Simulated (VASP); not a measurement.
Calculation: optB86b-vdW, VASP's PBE PAW potentials (set 64) (plane waves; VASP).

VASP input:

### POSCAR
```
Be2C
4.3357820
  0.0000000000   0.5000000294   0.5000000294
  0.5000000294   0.0000000000   0.5000000294
  0.5000000294   0.5000000294   0.0000000000
Be C
2 1
Cart
  0.2500000147   0.2500000147   0.2500000147
  0.7500000441   0.7500000441   0.7500000441
  0.0000000000   0.0000000000   0.0000000000
```

**KPOINTS**
```
Automatic mesh
0
Gamma
10 10 10
0 0 0
```

### INCAR
```
# general
SYSTEM   = Be2C
PREC     = Accurate
ENCUT    = 520
LREAL    = .FALSE.
LASPH    = .TRUE.   # aspherical one-centre terms

# electronic loop
EDIFF    = 1E-7
NELM     = 100   # most electronic steps
ALGO     = Normal

# smearing
ISMEAR   = -5   # tetrahedra, Bloechl

# functional
GGA      = MK
LUSE_VDW = .TRUE.
AGGAC    = 0.0
PARAM1   = 0.1234
PARAM2   = 1.0

# ions
ISIF     = 2   # forces and stress, cell fixed

# output
LWAVE    = .FALSE.
LCHARG   = .TRUE.
LORBIT   = 11   # lm-projected
NEDOS    = 601   # DOS grid

# other
LEFG     = .TRUE.
```

POTCAR, in this order: Be C (PBE.64 set). Program: vasp_std.

**Question.** Estimate the energy per atom (σ→0), band gap (on the k-mesh).

**Answer.** 
- energy per atom (σ→0): -5.194 eV/atom
- band gap (on the k-mesh): 1.24 eV

### OSZICAR
```
...
DAV:   7    -0.155878863693E+02    0.40787E-01   -0.16104E-01  1152   0.307E+00    0.127E+00
DAV:   8    -0.155824014143E+02    0.54850E-02   -0.10162E-02   752   0.137E+00    0.186E-01
DAV:   9    -0.155824304078E+02   -0.28993E-04   -0.58538E-05  1280   0.793E-02    0.152E-01
DAV:  10    -0.155825064766E+02   -0.76069E-04   -0.31314E-04   832   0.137E-01    0.237E-02
DAV:  11    -0.155824923639E+02    0.14113E-04   -0.68376E-05   832   0.480E-02    0.613E-03
DAV:  12    -0.155824925279E+02   -0.16397E-06   -0.31395E-06  1016   0.164E-02    0.133E-03
DAV:  13    -0.155824925867E+02   -0.58840E-07   -0.18716E-07   912   0.313E-03
   1 F= -.15582493E+02 E0= -.15582493E+02  d E =0.000000E+00
```

The compound is Be2C in the antifluorite structure. It was relaxed first.
